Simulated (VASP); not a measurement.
The system is Ta2Rh.

```xyz
3
Lattice="4.0333 0.0000 0.0000 0.0000 4.0333 0.0000 0.0000 0.0000 2.6570" Properties=species:S:1:pos:R:3 pbc="T T T"
Ta    0.0000    2.0167    1.3285
Ta    2.0167    0.0000    1.3285
Rh    0.0000    0.0000    0.0000
```

The cell was built by a generator and needn't be a form met in nature.

| Item | Value |
| --- | --- |
| Program | VASP 6.6.1 |
| Task | relaxation of cell and atoms |
| Functional | PBE |
| Potentials or basis | VASP PAW PBE potentials, release 64 (Ta_pv, Rh_pv) |
| Cutoff | 600 eV |
| k mesh | 7 × 7 × 10 |
| Occupations | methfessel-paxton, width 0.1 eV |
| Spin | no spin polarisation |

At the start: pressure 106.0 GPa; volume 14.41 Å³/atom.

Question: Where does the relaxation end?

Answer: Over 28 steps the energy falls by 1336.8 meV/atom and the volume is 19.49 Å³/atom (+35.3 %); space group P4/mmm (No. 123, to 0.05 Å).

The path:
```
step  energy change (eV)  largest force (eV/Å)  pressure (GPa)  volume (Å³)
   1              0.0000                0.0000          106.00        43.22
   2              7.8493                0.0000          -21.49       134.42
   3             -3.6455                0.0000          -14.39        64.54
   4             -3.8995                0.0000           -5.60        60.56
   5             -3.9338                0.0000            0.33        58.51
   6             -3.9335                0.0000           -0.73        58.85
   7             -3.9380                0.0000            1.24        58.21
   8             -3.9381                0.0000            1.78        58.04
   9             -3.9400                0.0000            1.93        58.00
  10             -3.9463                0.0000            2.35        57.85
  11             -3.9588                0.0000            3.26        57.56
  12             -3.9730                0.0000            5.36        56.92
  13             -3.9045                0.0000           10.49        55.50
  14             -3.9730                0.0000            6.01        56.74
  15             -3.9760                0.0000            5.89        56.76
  16             -3.9829                0.0000            5.51        56.85
  17             -3.9865                0.0000            4.82        56.99
  18             -3.9918                0.0000            4.21        57.17
  19             -4.0036                0.0000            2.42        57.69
  20             -4.0095                0.0000           -0.92        58.75
  21             -4.0102                0.0000           -0.12        58.49
  22             -4.0102                0.0000           -0.03        58.46
  23             -4.0102                0.0000           -0.02        58.46
  24             -4.0103                0.0000            0.00        58.46
  25             -4.0104                0.0000            0.02        58.45
  26             -4.0104                0.0000            0.07        58.44
  27             -4.0104                0.0000            0.06        58.44
  28             -4.0104                0.0000           -0.02        58.46
```

Final structure:
```
Ta Rh
1.0
     4.27363    0.00000    0.00000
     0.00000    4.27363    0.00000
     0.00000    0.00000    3.20108
Ta Rh
2 1
Direct
  0.00000 0.50000 0.50000
  0.50000 0.00000 0.50000
  0.00000 0.00000 0.00000
```

Caveat: the volume moved by over 15 % at a fixed basis, so the end points are rough.

Cost: the PBE cell relaxation behind this (3 atoms in its input) needed 17 min of wall time on one MPI rank of Intel Xeon Platinum 8259CL (Skylake/Cascade Lake). Command: `mpirun -np 1 vasp_std > vasp.out`. The host was shared with other jobs, which can slow a run.
